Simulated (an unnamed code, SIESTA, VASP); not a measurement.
**HgPPd5 (P4/mmm, 7 atoms in the cell) computed with different codes at matched settings**

Self-consistent single point.

```yaml
crystal:
  lattice:
    - [4.01802, 0.00000, 0.00000]
    - [0.00000, 4.01802, 0.00000]
    - [0.00000, 0.00000, 7.18054]
  atoms:
    - { symbol: Hg, position: [0.50000, 0.50000, 0.00000] }
    - { symbol: P, position: [0.00000, 0.00000, 0.50000] }
    - { symbol: Pd, position: [0.00000, 0.50000, 0.30289] }
    - { symbol: Pd, position: [0.00000, 0.50000, 0.69711] }
    - { symbol: Pd, position: [0.50000, 0.00000, 0.30289] }
    - { symbol: Pd, position: [0.50000, 0.00000, 0.69711] }
    - { symbol: Pd, position: [0.00000, 0.00000, 0.00000] }
```

Shared settings, as the unnamed code writes them: kpoints.mp_grid.grid = 5 5 3; magnetization.spin_orbit = true; scf.occupations.method = gaussian; scf.occupations.width = 0.1 eV. Potentials and cutoffs stand in the table.

| code | model | pressure (GPa) | largest force (eV/Å) | cutoff |
|---|---|---|---|---|
| SIESTA | GGA PBEsol with spin-orbit coupling, numerical atomic orbitals TZP, PseudoDojo PBEsol fully relativistic norm-conserving potentials (rewritten from UPF to PSML) | – | 0.179 | grid 400 Ry |
| unnamed code | PBEsol with spin-orbit coupling, PAW files made with PBE | -12.15 | 0.089 | 420 eV |
| VASP | PBEsol, spin-orbit coupling, VASP's PBE PAW potentials (set 64) | -11.95 | 0.105 | 300 eV |

A dash marks a value that a program does not give, or that is left out as unsure.

The spread over the programs that give each value: pressure within 0.20 GPa; largest force within 0.090 eV/Å.

SIESTA uses small atom-centred bases, whose incompleteness enters pressures, forces and empty levels differently from a plane-wave cutoff. The unnamed code's pressure is given at a fixed set of plane waves, as the other plane-wave codes print theirs; with its correction for the finite basis it is -12.05 GPa. In the force vectors, SIESTA (by 0.276) lies more than 0.08 eV/Å from the median of the plane-wave programs.

VASP's run is marked for a possible Pulay error in its stress at this cutoff; no cutoff test was made.

The starting cell comes from a database of computed structures (which also holds hypothetical and non-ambient phases and stackings), without a prior relaxation at this level. Its lattice was rescaled by a random factor within 2.5 % of one.

Keys are those of the unnamed code.
